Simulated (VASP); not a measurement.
Computed with PBE GGA, VASP's PBE PAW potentials (set 64) (plane waves; VASP).

The input files of a VASP run:

**INCAR**
```
! general
SYSTEM  = Co
PREC    = Accurate
ENCUT   = 400
LREAL   = .False.   ! projection in real space or not
LASPH   = .True.

! electronic loop
EDIFF   = 1E-6
NELM    = 100   ! most electronic steps
ALGO    = Normal
LMAXMIX = 4

! smearing
ISMEAR  = 0   ! Gaussian
SIGMA   = 0.05

! functional
GGA     = PE

! spin
ISPIN   = 2   ! spin-polarised

! ions
ISIF    = 2   ! forces and stress, cell fixed

! output
LWAVE   = .False.
LCHARG  = .False.
LORBIT  = 11
```

File KPOINTS:
```
Automatic mesh
0
Gamma
18 18 18
0 0 0
```

**POSCAR**
```
Co
1
    0.0000000000     1.7549367927     1.7549367927
    1.7549367927     0.0000000000     1.7549367927
    1.7549367927     1.7549367927     0.0000000000
Co
1
Direct
  0.0000000000   0.0000000000   0.0000000000
```

POTCAR, in this order: Co (PBE.64 set). Program: vasp_std. The INCAR's line for the spin-polarised start is left out here.

Output of the run:

### OSZICAR
```
       N       E                     dE             d eps       ncg     rms          rms(c)
DAV:   1     0.160848748639E+02    0.16085E+02   -0.35457E+03  7165   0.970E+02
DAV:   2    -0.770951847837E+01   -0.23794E+02   -0.22777E+02  7083   0.138E+02
DAV:   3    -0.806297453516E+01   -0.35346E+00   -0.34841E+00  8154   0.218E+01
DAV:   4    -0.806772195634E+01   -0.47474E-02   -0.47466E-02  8266   0.222E+00
DAV:   5    -0.806786373136E+01   -0.14178E-03   -0.14177E-03  8494   0.315E-01    0.104E+01
DAV:   6    -0.722995591161E+01    0.83791E+00   -0.15802E+01  7398   0.620E+01    0.542E+00
DAV:   7    -0.703910805947E+01    0.19085E+00   -0.18993E+00  7430   0.205E+01    0.268E+00
DAV:   8    -0.702835547424E+01    0.10753E-01   -0.18444E-02  8888   0.127E+00    0.135E+00
DAV:   9    -0.702165015966E+01    0.67053E-02   -0.71358E-03  9152   0.879E-01    0.410E-01
DAV:  10    -0.702116043879E+01    0.48972E-03   -0.39622E-03  7964   0.593E-01    0.176E-01
DAV:  11    -0.702131435882E+01   -0.15392E-03   -0.16330E-04  8251   0.121E-01    0.501E-02
DAV:  12    -0.702131755945E+01   -0.32006E-05   -0.40504E-06  7519   0.215E-02    0.298E-02
DAV:  13    -0.702132170683E+01   -0.41474E-05   -0.52586E-06  5866   0.210E-02    0.184E-03
DAV:  14    -0.702132160020E+01    0.10664E-06   -0.12518E-07  3615   0.435E-03
   1 F= -.70213216E+01 E0= -.70206885E+01  d E =-.126623E-02  mag=     1.6239
```

**OUTCAR**
```
------------------------ aborting loop because EDIFF is reached ----------------------------------------
  FORCE on cell =-STRESS in cart. coord.  units (eV):
  Direction    XX          YY          ZZ          XY          YZ          ZX
  --------------------------------------------------------------------------------------
  Total        0.0241358      0.0241358      0.0241358      0.0000000      0.0000000      0.0000000
  in kB        3.5773237      3.5773237      3.5773237      0.0000000      0.0000000      0.0000000
  external PRESSURE =       3.5773237 kB  Pullay stress =       0.0000000 kB
  volume of cell :       10.81
      direct lattice vectors                 reciprocal lattice vectors
     0.000000000  1.754936793  1.754936793    -0.284910546  0.284910546  0.284910546
     1.754936793  0.000000000  1.754936793     0.284910546 -0.284910546  0.284910546
     1.754936793  1.754936793  0.000000000     0.284910546  0.284910546 -0.284910546
 POSITION                                       TOTAL-FORCE (eV/Angst)
 -----------------------------------------------------------------------------------
      0.00000      0.00000      0.00000         0.000000      0.000000      0.000000
 -----------------------------------------------------------------------------------
    total drift:                                0.000000      0.000000      0.000000
  FREE ENERGIE OF THE ION-ELECTRON SYSTEM (eV)
  ---------------------------------------------------
  free  energy   TOTEN  =        -7.0213216002 eV

  energy  without entropy=       -7.0200553684  energy(sigma->0) =       -7.02068848

 total charge

# of ion       s       p       d       tot
------------------------------------------
    1        0.492   0.527   7.257   8.276

 magnetization (x)

# of ion       s       p       d       tot
------------------------------------------
    1       -0.013  -0.048   1.702   1.640
```
(Selected blocks of OUTCAR.)

The run has a spin-polarised start.

The structure comes from a computed database's Co entry (Fm-3m); how it stands against other phases isn't given here. It was relaxed first.
